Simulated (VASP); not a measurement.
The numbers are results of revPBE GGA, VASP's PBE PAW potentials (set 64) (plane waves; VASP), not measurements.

Input for VASP

### INCAR
```
! general
SYSTEM  = MnF2
PREC    = Accurate
ENCUT   = 520
LREAL   = .FALSE.
LASPH   = .TRUE.
ICHARG  = 11

! electronic loop
EDIFF   = 1E-7
NELM    = 100
ALGO    = Normal
LMAXMIX = 4

! smearing
ISMEAR  = 0
SIGMA   = 0.05

! functional
GGA     = RE

! spin
ISPIN   = 2
MAGMOM  = 4.6 -4.6 -0.0 2*0.0 -0.0

! output
LWAVE   = .FALSE.
LCHARG  = .FALSE.
LORBIT  = 11
```

File POSCAR:
```
MnF2
1
    5.0031188332    -0.0000000000     0.0000000000
    0.0000000000     5.0031188332     0.0000000000
    0.0000000000     0.0000000000     3.3547492501
Mn F
2 4
Direct
  0.0000000000   0.0000000000   0.0000000000
  0.5000000000   0.5000000000   0.5000000000
  0.3042313058   0.3042313058   1.0000000000
  0.8042313058   0.1957686942   0.5000000000
  0.1957686942   0.8042313058   0.5000000000
  0.6957686942   0.6957686942   0.0000000000
```

### KPOINTS
```
k-points along high-symmetry lines
8
Line-mode
Reciprocal
  0.000000   0.000000   0.000000 ! GAMMA
  0.500000   0.500000   0.000000 ! Y

  0.500000   0.500000   0.000000 ! Y
  0.500000   0.500000   0.000000 ! C_0

  0.500000  -0.500000   0.000000 ! SIGMA_0
  0.000000   0.000000   0.000000 ! GAMMA

  0.000000   0.000000   0.000000 ! GAMMA
  0.000000   0.000000   0.500000 ! Z

  0.000000   0.000000   0.500000 ! Z
  0.500000  -0.500000   0.500000 ! A_0

  0.500000   0.500000   0.500000 ! E_0
  0.500000   0.500000   0.500000 ! T

  0.500000   0.500000   0.500000 ! T
  0.500000   0.500000   0.000000 ! Y

  0.000000   0.000000   0.000000 ! GAMMA
  0.500000  -0.000000   0.000000 ! S

  0.500000  -0.000000   0.000000 ! S
  0.500000  -0.000000   0.500000 ! R

  0.500000  -0.000000   0.500000 ! R
  0.000000   0.000000   0.500000 ! Z

  0.000000   0.000000   0.500000 ! Z
  0.500000   0.500000   0.500000 ! T
```

POTCAR, in this order: Mn_pv F (PBE.64 set). Program: vasp_std. Read from the step before: CHGCAR.

What VASP printed:

**OUTCAR**
```
 ion  position               nearest neighbor table
   1  0.000  0.000  0.000-   3 2.15   6 2.15   5 2.18   4 2.18   4 2.18   5 2.18
   2  0.500  0.500  0.500-   4 2.15   5 2.15   3 2.18   6 2.18   3 2.18   6 2.18
   3  0.304  0.304  0.000-   1 2.15   2 2.18   2 2.18
   4  0.804  0.196  0.500-   2 2.15   1 2.18   1 2.18
   5  0.196  0.804  0.500-   2 2.15   1 2.18   1 2.18
   6  0.696  0.696  0.000-   1 2.15   2 2.18   2 2.18
  LATTYP: Found a simple tetragonal cell.
 ALAT       =     5.0031188332
 C/A-ratio  =     0.6705315948
 Subroutine PRICEL returns:
 Original cell was already a primitive cell.
 Subroutine GETGRP returns: Found 16 space group operations
The static configuration has the point symmetry D_2h.
 The point group associated with its full space group is D_4h.
The dynamic configuration has the point symmetry D_2h.
The overall configuration has the point symmetry D_2h.
 Subroutine INISYM returns: Found 16 space group operations
   k-points           NKPTS =     88   k-points in BZ     NKDIM =     88   number of bands    NBANDS=     32
   number of dos      NEDOS =    301   number of ions     NIONS =      6
   total plane-waves  NPLWV =  44800
   dimension x,y,z NGX =    40 NGY =   40 NGZ =   28
   dimension x,y,z NGXF=    80 NGYF=   80 NGZF=   56
   ions per type =               2   4
   PREC   = accura    normal or accurate (medium, high low for compatibility)
   ISTART =      0    job   : 0-new  1-cont  2-samecut
   ICHARG =     11    charge: 1-file 2-atom 10-const
   ISPIN  =      2    spin polarized calculation?
   LNONCOLLINEAR =      F non collinear calculations
   LSORBIT =      F    spin-orbit coupling
   INIWAV =      1    electr: 0-lowe 1-rand  2-diag
   ENCUT  =  520.0 eV  38.22 Ry    6.18 a.u.   9.30  9.30  6.24*2*pi/ulx,y,z
   NELM   =    100;   NELMIN=  2; NELMDL= -5     # of ELM steps
   EDIFF  = 0.1E-06   stopping-criterion for ELM
   LREAL  =      F    real-space projection
   NLSPLINE    = F    spline interpolate recip. space projectors
   LMAXMIX     =    4 max onsite mixed and CHGCAR
   VOSKOWN=      0    Vosko Wilk Nusair interpolation
   EDIFFG = 0.1E-05   stopping-criterion for IOM
   NSW    =      0    number of steps for IOM
...
```

**OSZICAR**
```
       N       E                     dE             d eps       ncg     rms          rms(c)
DAV:   1     0.651919111193E+03    0.65192E+03   -0.32033E+04 11792   0.189E+03
DAV:   2     0.228527705220E+02   -0.62907E+03   -0.60297E+03 13072   0.531E+02
DAV:   3    -0.365336966545E+02   -0.59386E+02   -0.58458E+02 12496   0.168E+02
DAV:   4    -0.379751520918E+02   -0.14415E+01   -0.14406E+01 12232   0.276E+01
DAV:   5    -0.380032768482E+02   -0.28125E-01   -0.28123E-01 12648   0.398E+00
DAV:   6    -0.380041514280E+02   -0.87458E-03   -0.87458E-03 12400   0.679E-01
DAV:   7    -0.380041889253E+02   -0.37497E-04   -0.37497E-04 13128   0.135E-01
DAV:   8    -0.380041906957E+02   -0.17704E-05   -0.17705E-05 11896   0.274E-02
DAV:   9    -0.380041907934E+02   -0.97676E-07   -0.97670E-07 10240   0.625E-03
   1 F= -.38004191E+02 E0= -.38004191E+02  d E =-.485410E-11  mag=     0.0000
```

OUTCAR:
```



 magnetization (x)

# of ion       s       p       d       tot
------------------------------------------
    1        0.018   0.015   4.538   4.571
    2       -0.018  -0.015  -4.538  -4.571
    3       -0.002  -0.026   0.000  -0.028
    4        0.002   0.026   0.000   0.028
    5        0.002   0.026   0.000   0.028
    6       -0.002  -0.026   0.000  -0.028
--------------------------------------------------
tot          0.000   0.000   0.000   0.000
```
(Selected blocks of OUTCAR.)

**OUTCAR**
```
 val. band max:        2.0476229200   @ k =   0.5000   0.0000   0.0000

 cond. band min:       4.5693333653   @ k =   0.0000   0.0000   0.0000



 spin component 1

 k-point     1 :       0.0000    0.0000    0.0000
  band No.  band energies     occupation
      1     -47.3933      1.00000
      2     -47.3379      1.00000
      3     -47.3287      1.00000
      4     -42.4031      1.00000
      5     -42.3500      1.00000
      6     -42.3397      1.00000
      7     -21.3706      1.00000
      8     -20.9424      1.00000
      9     -20.9371      1.00000
     10     -20.8867      1.00000
     11      -4.6649      1.00000
     12      -3.7583      1.00000
     13      -3.2583      1.00000
     14      -3.2292      1.00000
     15      -2.8331      1.00000
     16      -2.7818      1.00000
     17      -2.7787      1.00000
     18      -2.7422      1.00000
     19      -1.9680      1.00000
     20      -1.6038      1.00000
     21      -1.5881      1.00000
     22      -1.3081      1.00000
     23       0.4890      1.00000
     24       0.6925      1.00000
     25       0.8518      1.00000
     26       1.6598      1.00000
     27       2.0031      1.00000
     28       4.5693      0.00000
     29       4.8913      0.00000
     30       5.3355      0.00000
     31       5.3402      0.00000
     32       6.1234      0.00000

 k-point     2 :       0.0714    0.0714    0.0000
  band No.  band energies     occupation
      1     -47.3933      1.00000
      2     -47.3379      1.00000
      3     -47.3287      1.00000
      4     -42.4031      1.00000
      5     -42.3500      1.00000
      6     -42.3397      1.00000
      7     -21.3614      1.00000
      8     -20.9540      1.00000
      9     -20.9383      1.00000
     10     -20.8841      1.00000
     11      -4.6306      1.00000
     12      -3.7437      1.00000
     13      -3.2597      1.00000
     14      -3.2144      1.00000
     15      -2.8804      1.00000
...
```

The density is held fixed in this step, so its total energy and stress have no physical meaning.

The compound is MnF2 in the rutile structure. It was relaxed first, which changed the volume by +7 %.
